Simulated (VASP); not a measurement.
# Gap of PbO (Litharge), level by level, part 4 of 7

Wanted: bands and gap of PbO (Litharge) from one functional after another. LASPH is on for some levels and off for others; the table marks which. The start is a cell from a database of measured crystal structures.

VASP 6.6.1, plane waves and PAW; the level of theory is named at each step.

Still holding for the runs below: Spin-orbit coupling is off here; it can split and shift levels that hold much weight on Pb by tenths of an eV or more.

So far, least gap on mesh and path (eV): step 2 (bands, level LDA, k 4×4×3) 1.20; step 4 (bands, level PBE, k 4×4×3) 1.26; step 5 (bands, level r2SCAN, k 4×4×3) 1.57; step 6 (bands, level TB-mBJ, k 4×4×3) 1.86; step 7 (bands, level AM05, k 4×4×3) 1.27.

## 8. Bands with BLYP, k 4×4×3

This step: BLYP; plane waves and PAW (Pb_d, O) (VASP 6.6.1).

BLYP comes from molecular chemistry and underbinds dense solids.

The input, INCAR:

```
SYSTEM = PbO
PREC = Accurate
ENCUT = 520
EDIFF = 1E-06
NELM = 100
ISMEAR = 0
SIGMA = 0.02
LREAL = .FALSE.
ALGO = Normal
GGA = B5
ALDAX = 1
AGGAX = 1
AGGAC = 1
ALDAC = 0
NBANDS = 34
LORBIT = 11
LWAVE = .FALSE.
LCHARG = .FALSE.
KPAR = 4
NCORE = 2
```

The input, POSCAR:

```
PbO
1.0
    3.9776877762      0.0000000000      0.0000000000
    0.0000000000      3.9776877762      0.0000000000
    0.0000000000      0.0000000000      5.0259000000
Pb O
2 2
Direct
    0.0000000000      0.5000000000      0.7655000000
    0.5000000000      0.0000000000      0.2345000000
    0.5000000000      0.5000000000      0.0000000000
    0.0000000000      0.0000000000      0.0000000000
```

The input, KPOINTS:

```
Automatic mesh
0
Gamma
4 4 3
0 0 0
```

The input, KPOINTS_OPT:

```
Line mode
16
Line-mode
Reciprocal
  0.00000000   0.00000000   0.00000000 GAMMA
  0.00000000   0.50000000   0.00000000 X

  0.00000000   0.50000000   0.00000000 X
  0.50000000   0.50000000   0.00000000 M

  0.50000000   0.50000000   0.00000000 M
  0.00000000   0.00000000   0.00000000 GAMMA

  0.00000000   0.00000000   0.00000000 GAMMA
  0.00000000   0.00000000   0.50000000 Z

  0.00000000   0.00000000   0.50000000 Z
  0.00000000   0.50000000   0.50000000 R

  0.00000000   0.50000000   0.50000000 R
  0.50000000   0.50000000   0.50000000 A

  0.50000000   0.50000000   0.50000000 A
  0.00000000   0.00000000   0.50000000 Z

  0.00000000   0.50000000   0.00000000 X
  0.00000000   0.50000000   0.50000000 R

  0.50000000   0.50000000   0.00000000 M
  0.50000000   0.50000000   0.50000000 A
```

PAW data sets: Pb_d and O (PBE family, release 64).

On the command line:

```
$ mpirun -np 8 vasp_std
```

Numbers of over 12 decimals in the logs are rounded to 6 here.

Log:

```text
[banner, memory and clock lines left out]
running    8 mpi-ranks, on    1 nodes
[...]
[... a notice as in an earlier step ...]

 LDA part: xc-table for (Slater(with rela. corr.)+VWN5), standard interpolation
 POSCAR, INCAR and KPOINTS ok, starting setup
[...]
entering main loop
       N       E                     dE             d eps       ncg     rms          rms(c)
DAV:   1     0.473480199485E+03    0.47348E+03   -0.18997E+04   816   0.140E+03
DAV:   2     0.339556118533E+02   -0.43952E+03   -0.41008E+03   832   0.395E+02
DAV:   3    -0.227682855279E+02   -0.56724E+02   -0.55135E+02   968   0.156E+02
DAV:   4    -0.253217548284E+02   -0.25535E+01   -0.25432E+01   984   0.345E+01
[...]
DAV:  12    -0.198492229765E+02    0.38663E-04   -0.44336E-04  1190   0.152E-01    0.178E-02
DAV:  13    -0.198492226524E+02    0.32417E-06   -0.51645E-05   992   0.402E-02    0.285E-03
DAV:  14    -0.198492225631E+02    0.89281E-07   -0.10443E-06   716   0.679E-03
   1 F= -.19849223E+02 E0= -.19849223E+02  d E =-.429506E-45
 Start KPOINTS_OPT (optional k-point list driver)
k-point batch [1-12\144]
       N       E                     dE             ncg
DAV:   1     0.323022335753E+04   -0.92857E+03      816
DAV:   2    -0.194558588166E+04   -0.51758E+04      832
DAV:   3    -0.262474998554E+04   -0.67916E+03      956
DAV:   4    -0.265901963687E+04   -0.34270E+02      992
DAV:   5    -0.266024254351E+04   -0.12229E+01     1112
DAV:   6    -0.266029093626E+04   -0.48393E-01     1142
DAV:   7    -0.266029200067E+04   -0.10644E-02     1128
DAV:   8    -0.266029200980E+04   -0.91305E-05     1100
DAV:   9    -0.266029200991E+04   -0.10689E-06      720
[...]
k-point batch [133-144\144]
       N       E                     dE             ncg
DAV:   1     0.300484999589E+04   -0.14168E+05      816
DAV:   2    -0.201704119309E+04   -0.50219E+04      824
DAV:   3    -0.265165756821E+04   -0.63462E+03      994
DAV:   4    -0.267982521150E+04   -0.28168E+02     1024
DAV:   5    -0.268085818517E+04   -0.10330E+01     1136
DAV:   6    -0.268089580552E+04   -0.37620E-01     1104
DAV:   7    -0.268089726112E+04   -0.14556E-02     1186
DAV:   8    -0.268089727090E+04   -0.97731E-05     1002
DAV:   9    -0.268089727105E+04   -0.15973E-06      708
```

It took 33 s on 8 MPI ranks of Intel Xeon Platinum 8375C at 2.90GHz (Ice Lake), shared host; peak memory 1.5 GiB.

OUTCAR, selected parts (step 8):

```text
  Total        4.7092878      4.7092878      3.8547898      0.0000000     -0.0000000      0.0000000
  in kB       94.8834777     94.8834777     77.6669165      0.0000000     -0.0000000      0.0000000
  external PRESSURE =      89.1446240 kB  Pullay stress =       0.0000000 kB

 POSITION                                       TOTAL-FORCE (eV/Angst)
 -----------------------------------------------------------------------------------
      0.00000      1.98884      3.84733         0.000000      0.000000     -0.828895
      1.98884      0.00000      1.17857        -0.000000      0.000000      0.828895
      1.98884      1.98884      0.00000         0.000000      0.000000      0.000000
      0.00000      0.00000      0.00000         0.000000     -0.000000      0.000000
 -----------------------------------------------------------------------------------
    total drift:                                0.000000      0.000000     -0.000000

  FREE ENERGIE OF THE ION-ELECTRON SYSTEM (eV)
  ---------------------------------------------------
  free  energy   TOTEN  =       -19.8492225631 eV

  energy  without entropy=      -19.8492225631  energy(sigma->0) =      -19.84922256

[... 2 parts as in an earlier step ...]

[... 1 further part left out ...]
[key lines of the parts left out:]
E-fermi :   5.7044
```

At this level the cell is under a pressure of 8.9 GPa, so at these settings it is away from equilibrium.

The electronic bands at the labelled points (eV, zero at the valence-band top; v1 is the highest filled band, c1 the lowest empty one):

```csv
point,v4,v3,v2,v1,c1,c2,c3,c4
Γ,-1.70,-1.69,-1.69,-0.01,2.45,5.46,5.69,5.69
0.47 of the way,-2.44,-2.04,-1.90,-0.16,3.53,3.76,5.58,5.96
X,-3.00,-3.00,-1.64,-1.64,3.47,3.47,6.57,6.57
0.53 of the way,-2.09,-2.09,-1.43,-1.43,2.54,2.54,5.50,5.50
M,-1.67,-1.67,-1.07,-1.07,1.37,1.37,5.47,5.47
0.53 of the way,-2.78,-2.64,-1.32,-0.40,3.42,3.66,4.78,5.04
Γ,-1.70,-1.69,-1.69,-0.01,2.45,5.46,5.69,5.69
0.53 of the way,-1.72,-1.71,-1.71,-0.40,2.11,4.56,4.56,4.94
Z,-1.74,-1.72,-1.72,-0.93,2.04,4.07,4.07,4.36
0.53 of the way,-2.37,-2.15,-1.17,-0.93,2.41,3.27,4.77,6.73
R,-2.97,-2.97,-1.01,-1.01,3.16,3.16,6.35,6.35
0.47 of the way,-1.85,-1.85,-1.42,-1.42,3.50,3.50,4.81,4.81
A,-2.21,-2.21,-1.07,-1.07,3.58,3.58,4.79,4.79
0.53 of the way,-2.91,-1.55,-1.31,-1.02,2.53,3.79,3.85,6.68
Z,-1.74,-1.72,-1.72,-0.93,2.04,4.07,4.07,4.36
jump to X,-3.00,-3.00,-1.64,-1.64,3.47,3.47,6.57,6.57
0.53 of the way,-2.99,-2.99,-1.25,-1.25,3.30,3.30,6.50,6.50
R,-2.97,-2.97,-1.01,-1.01,3.16,3.16,6.35,6.35
jump to M,-1.67,-1.67,-1.07,-1.07,1.37,1.37,5.47,5.47
0.53 of the way,-1.98,-1.98,-1.07,-1.07,2.27,2.27,5.70,5.70
A,-2.21,-2.21,-1.07,-1.07,3.58,3.58,4.79,4.79
```

Of the projections kept (Pb, O), the largest for each band there, as a share of the weight inside these atoms' spheres; weight between the spheres isn't counted:

```csv
point,v4,v3,v2,v1,c1,c2,c3,c4
Γ,O 0.93,O 0.91,O 0.91,O 0.62,Pb 0.82,Pb 0.97,Pb 0.66,Pb 0.66
X,O 0.81,O 0.81,O 0.61,O 0.61,Pb 0.59,Pb 0.59,Pb 0.58,Pb 0.58
M,Pb 0.56,Pb 0.56,O 0.97,O 0.97,Pb 0.84,Pb 0.84,Pb 0.84,Pb 0.84
Γ,O 0.93,O 0.91,O 0.91,O 0.62,Pb 0.82,Pb 0.97,Pb 0.66,Pb 0.66
Z,O 0.93,O 0.90,O 0.90,O 0.78,Pb 0.91,Pb 0.92,Pb 0.92,Pb 0.87
R,O 0.82,O 0.82,O 0.69,O 0.69,O 0.57,O 0.57,Pb 0.84,Pb 0.84
```

The gap is 1.37 eV, indirect. Against LDA that is +0.17 eV; the cost is about the same.

## 9. Starting orbitals for the hybrid with PBE, k 4×4×3

This step: PBE; plane waves and PAW (Pb_d, O) (VASP 6.6.1).

A hybrid converges badly from random orbitals, so a cheap semilocal run writes a WAVECAR on the same mesh first.

The input, INCAR:

```
SYSTEM = PbO
PREC = Accurate
ENCUT = 520
EDIFF = 1E-05
NELM = 100
ISMEAR = 0
SIGMA = 0.02
LREAL = .FALSE.
ALGO = Normal
GGA = PE
NBANDS = 26
LORBIT = 11
LWAVE = .TRUE.
LCHARG = .FALSE.
KPAR = 4
NCORE = 2
```

POSCAR is that of step 8.

KPOINTS is that of step 8.

On the command line:

```
$ mpirun -np 8 vasp_std
```

Log:

```text
[... set-up lines as in an earlier step ...]
 entering main loop
       N       E                     dE             d eps       ncg     rms          rms(c)
DAV:   1     0.453081032195E+03    0.45308E+03   -0.20042E+04   624   0.182E+03
DAV:   2     0.369122107094E+02   -0.41617E+03   -0.40388E+03   630   0.465E+02
DAV:   3    -0.233842215074E+02   -0.60296E+02   -0.58857E+02   834   0.192E+02
DAV:   4    -0.259675403104E+02   -0.25833E+01   -0.25774E+01   726   0.405E+01
DAV:   5    -0.260422732640E+02   -0.74733E-01   -0.74706E-01   828   0.741E+00    0.124E+01
DAV:   6    -0.215759520796E+02    0.44663E+01   -0.26786E+01   938   0.427E+01    0.527E+00
DAV:   7    -0.214345011706E+02    0.14145E+00   -0.28507E+00   772   0.127E+01    0.251E+00
DAV:   8    -0.214254947623E+02    0.90064E-02   -0.60121E-01   854   0.546E+00    0.991E-01
DAV:   9    -0.214075140796E+02    0.17981E-01   -0.90340E-02   976   0.268E+00    0.258E-01
DAV:  10    -0.214092696667E+02   -0.17556E-02   -0.13737E-02   762   0.824E-01    0.108E-01
DAV:  11    -0.214090136496E+02    0.25602E-03   -0.27733E-03  1016   0.451E-01    0.608E-02
DAV:  12    -0.214089990003E+02    0.14649E-04   -0.26926E-04   778   0.146E-01    0.404E-02
DAV:  13    -0.214089860485E+02    0.12952E-04   -0.14818E-04   836   0.964E-02    0.115E-02
DAV:  14    -0.214089826194E+02    0.34290E-05   -0.27467E-05   442   0.707E-02
   1 F= -.21408983E+02 E0= -.21408983E+02  d E =-.105907E-11
 writing wavefunctions
```

It took 5.2 s on 8 MPI ranks; peak memory 1.3 GiB.

OUTCAR, selected parts (step 9):

```text
   k-points           NKPTS =     12   k-points in BZ     NKDIM =     12   number of bands    NBANDS=     26

   NELECT =      40.0000    total number of electrons

 E-fermi :   5.2315

 k-point     1 :       0.0000    0.0000    0.0000
  band No.  band energies     occupation
    ...
     16       0.8328      2.00000
     17       3.4252      2.00000
     18       3.4452      2.00000
     19       3.4452      2.00000
     20       5.1439      2.00000
     21       7.5053      0.00000
     22      10.5784      0.00000
     23      10.8501      0.00000
     24      10.8501      0.00000
     25      11.7760      0.00000
    ...

  Total        2.6033866      2.6033866      2.1472475      0.0000000      0.0000000      0.0000000
  in kB       52.4534461     52.4534461     43.2630820      0.0000000      0.0000000      0.0000000
  external PRESSURE =      49.3899914 kB  Pullay stress =       0.0000000 kB

 POSITION                                       TOTAL-FORCE (eV/Angst)
 -----------------------------------------------------------------------------------
      0.00000      1.98884      3.84733         0.000000     -0.000000     -0.511019
      1.98884      0.00000      1.17857        -0.000000     -0.000000      0.511019
      1.98884      1.98884      0.00000         0.000000     -0.000000      0.000000
      0.00000      0.00000      0.00000         0.000000      0.000000      0.000000
 -----------------------------------------------------------------------------------
    total drift:                                0.000000      0.000000     -0.000000

  FREE ENERGIE OF THE ION-ELECTRON SYSTEM (eV)
  ---------------------------------------------------
  free  energy   TOTEN  =       -21.4089826194 eV

  energy  without entropy=      -21.4089826194  energy(sigma->0) =      -21.40898262

[... 8 parts as in an earlier step ...]

[... 8 further parts left out ...]
```

The gap is read on the k-mesh alone, so it is an upper bound where the band edges lie off the mesh, and a coarse mesh can show a gap where there is none.

A gap read on the k-mesh alone can miss the band edges.

This step gave:

* bands: 26
* free energy (TOTEN): -21.41 eV
* Fermi energy: 5.231 eV
* pressure: 4.939 GPa
* valence top at k: 0, 0, 0
* least direct gap at k: 0.5, 0.5, 0
* gap on the k-mesh: 1.272 eV
* least direct gap on the k-mesh: 2.339 eV

Force by atom:

```csv
atom,x (eV/Å),y (eV/Å),z (eV/Å),size
Pb1,0.000,0.000,-0.511,0.511
Pb2,0.000,0.000,0.511,0.511
O3,0.000,0.000,0.000,0.000
O4,0.000,0.000,0.000,0.000
```

## 10. Bands with HSE06, k 4×4×3

This step: HSE06; plane waves and PAW (Pb_d, O) (VASP 6.6.1).

HSE06 mixes in a quarter of exact exchange at short range, at far higher cost; in semiconductors this cures much of the gap error, while metals seldom gain.

The input, INCAR:

```
SYSTEM = PbO
PREC = Accurate
ENCUT = 520
EDIFF = 1E-06
NELM = 100
ISMEAR = 0
SIGMA = 0.02
LREAL = .FALSE.
ALGO = Normal
LHFCALC = .TRUE.
AEXX = 0.25
GGA = PE
HFSCREEN = 0.2
LASPH = .TRUE.
NBANDS = 26
PRECFOCK = Fast
LORBIT = 11
LWAVE = .FALSE.
LCHARG = .FALSE.
KPAR = 4
```

POSCAR is that of step 9.

KPOINTS is that of step 9.

KPOINTS_OPT: that of step 8 with these lines changed.

```diff
@@ -1,3 +1,3 @@
 Line mode
-16
+6
 Line-mode
```

The run starts from files that an earlier step left in the folder.

On the command line:

```
$ mpirun -np 8 vasp_std
```

Log:

```text
[banner, memory and clock lines left out]
running    8 mpi-ranks, on    1 nodes
[...]
|                                                                             |
|           W    W    AA    RRRRR   N    N  II  N    N   GGGG   !!!           |
|           W    W   A  A   R    R  NN   N  II  NN   N  G    G  !!!           |
|           W    W  A    A  R    R  N N  N  II  N N  N  G       !!!           |
|           W WW W  AAAAAA  RRRRR   N  N N  II  N  N N  G  GGG   !            |
|           WW  WW  A    A  R   R   N   NN  II  N   NN  G    G                |
|           W    W  A    A  R    R  N    N  II  N    N   GGGG   !!!           |
|                                                                             |
|     For optimal performance we recommend to set                             |
|       NCORE = 2 up to number-of-cores-per-socket                            |
|     NCORE specifies how many cores store one orbital (NPAR=cpu/NCORE).      |
|     This setting can greatly improve the performance of VASP for DFT.       |
[...]
DAV:   9    -0.265372068381E+02   -0.67040E-06   -0.29728E-06   556   0.151E-02
   1 F= -.26537207E+02 E0= -.26537207E+02  d E =-.255500E-18
 Start KPOINTS_OPT (optional k-point list driver)
k-point batch [1-12\54]
       N       E                     dE             ncg
DAV:   1     0.269389438033E+04   -0.76971E+04      624
DAV:   2    -0.286634744465E+04   -0.55602E+04      628
DAV:   3    -0.363399229129E+04   -0.76764E+03      778
DAV:   4    -0.369405535277E+04   -0.60063E+02      744
[...]
DAV:   8    -0.369611746654E+04   -0.61563E-04      792
DAV:   9    -0.369611746924E+04   -0.26936E-05      656
DAV:  10    -0.369611746933E+04   -0.97097E-07      564
[...]
k-point batch [49-54\54]
       N       E                     dE             ncg
DAV:   1     0.778810102284E+04   -0.73694E+04      312
DAV:   2     0.507694214642E+04   -0.27112E+04      340
DAV:   3     0.471725773427E+04   -0.35968E+03      368
DAV:   4     0.468721164860E+04   -0.30046E+02      390
DAV:   5     0.468597185948E+04   -0.12398E+01      388
DAV:   6     0.468593783182E+04   -0.34028E-01      414
DAV:   7     0.468593672270E+04   -0.11091E-02      406
DAV:   8     0.468593666616E+04   -0.56544E-04      422
DAV:   9     0.468593666539E+04   -0.77225E-06      288
```

Elapsed: 9 min, on 8 MPI ranks; peak memory 2.6 GiB; 72 min of CPU time.

From OUTCAR (step 10):

```text
 POSITION                                       TOTAL-FORCE (eV/Angst)
 -----------------------------------------------------------------------------------
      0.00000      1.98884      3.84733        -0.000000      0.000000      0.089101
      1.98884      0.00000      1.17857         0.000000     -0.000000     -0.089101
      1.98884      1.98884      0.00000         0.000000     -0.000000      0.000000
      0.00000      0.00000      0.00000         0.000000     -0.000000      0.000000
 -----------------------------------------------------------------------------------
    total drift:                                0.000022      0.000001     -0.000006

  FREE ENERGIE OF THE ION-ELECTRON SYSTEM (eV)
  ---------------------------------------------------
  free  energy   TOTEN  =       -26.5372068381 eV

  energy  without entropy=      -26.5372068381  energy(sigma->0) =      -26.53720684

[... 1 part as in an earlier step ...]

[... 2 further parts left out ...]
[key lines of the parts left out:]
E-fermi :   4.7365
```

The k-mesh is coarse for exact exchange; levels may shift by about 0.1 eV on a finer one.

Electronic bands along the path, in eV, zero at the valence-band top; v1 is the highest filled band, c1 the lowest empty one:

```csv
point,v4,v3,v2,v1,c1,c2,c3,c4
Γ,-2.26,-2.22,-2.22,0.00,3.24,6.40,6.70,6.70
0.60 of the way,-3.12,-2.83,-2.55,-0.50,4.25,4.63,6.55,7.20
X,-3.67,-3.67,-1.90,-1.90,4.27,4.27,7.73,7.73
0.40 of the way,-2.82,-2.82,-1.80,-1.80,3.69,3.69,6.63,6.63
M,-1.81,-1.81,-1.53,-1.53,1.96,1.96,6.22,6.22
0.40 of the way,-3.07,-3.03,-1.70,-0.88,3.36,3.81,5.88,6.49
Γ,-2.26,-2.22,-2.22,0.00,3.24,6.40,6.70,6.70
0.40 of the way,-2.27,-2.23,-2.23,-0.29,2.95,5.79,5.79,6.13
Z,-2.30,-2.24,-2.24,-1.23,2.80,4.95,4.95,5.11
0.60 of the way,-3.09,-2.84,-1.35,-1.21,3.07,4.26,5.90,8.04
R,-3.64,-3.64,-1.23,-1.23,3.91,3.91,7.43,7.43
0.40 of the way,-2.58,-2.58,-1.54,-1.54,4.19,4.19,5.92,5.92
A,-2.42,-2.42,-1.53,-1.53,4.29,4.29,5.75,5.75
0.60 of the way,-3.30,-1.86,-1.72,-1.25,3.17,4.33,4.70,8.26
Z,-2.30,-2.24,-2.24,-1.23,2.80,4.95,4.95,5.11
jump to X,-3.67,-3.67,-1.90,-1.90,4.27,4.27,7.73,7.73
0.60 of the way,-3.65,-3.65,-1.43,-1.43,4.03,4.03,7.57,7.57
R,-3.64,-3.64,-1.23,-1.23,3.91,3.91,7.43,7.43
jump to M,-1.81,-1.81,-1.53,-1.53,1.96,1.96,6.22,6.22
0.60 of the way,-2.22,-2.22,-1.53,-1.53,3.13,3.13,6.69,6.69
A,-2.42,-2.42,-1.53,-1.53,4.29,4.29,5.75,5.75
```

Of the projections kept (Pb, O), the largest for each band there, as a share of the weight inside these atoms' spheres; weight between the spheres isn't counted:

```csv
point,v4,v3,v2,v1,c1,c2,c3,c4
Γ,O 0.93,O 0.91,O 0.91,O 0.56,Pb 0.82,Pb 0.96,Pb 0.68,Pb 0.68
X,O 0.82,O 0.82,O 0.58,O 0.58,Pb 0.63,Pb 0.63,Pb 0.58,Pb 0.58
M,Pb 0.61,Pb 0.61,O 0.97,O 0.97,Pb 0.84,Pb 0.84,Pb 0.89,Pb 0.89
Γ,O 0.93,O 0.91,O 0.91,O 0.56,Pb 0.82,Pb 0.96,Pb 0.68,Pb 0.68
Z,O 0.92,O 0.90,O 0.90,O 0.77,Pb 0.93,Pb 0.93,Pb 0.93,Pb 0.87
R,O 0.82,O 0.82,O 0.65,O 0.65,O 0.54,O 0.54,Pb 0.86,Pb 0.86
```

The gap is 1.96 eV, indirect. Against LDA that is +0.76 eV; this run took 16 times the core time, on fewer points of the path.

[end of part 4 of 7]

[Lines on the potential files, build, host, timing and source positions are cut from VASP's logs without a mark.]

[Logs are printed without paths, hosts, clocks, repeated set-up lines and the standing remarks that a program may print on its own settings, such as how far it seeks lower states.]

[Hosts, paths, dates, database ids (printed as entryN), source tags and the programs' standing remarks are cut or masked in the printed files.]

[A measured line is paired with the nearest computed mode of its activity, which favours agreement.]

[In band tables of VASP the shares of atoms and orbitals are scaled to a sum of 1 inside the atoms' spheres.]
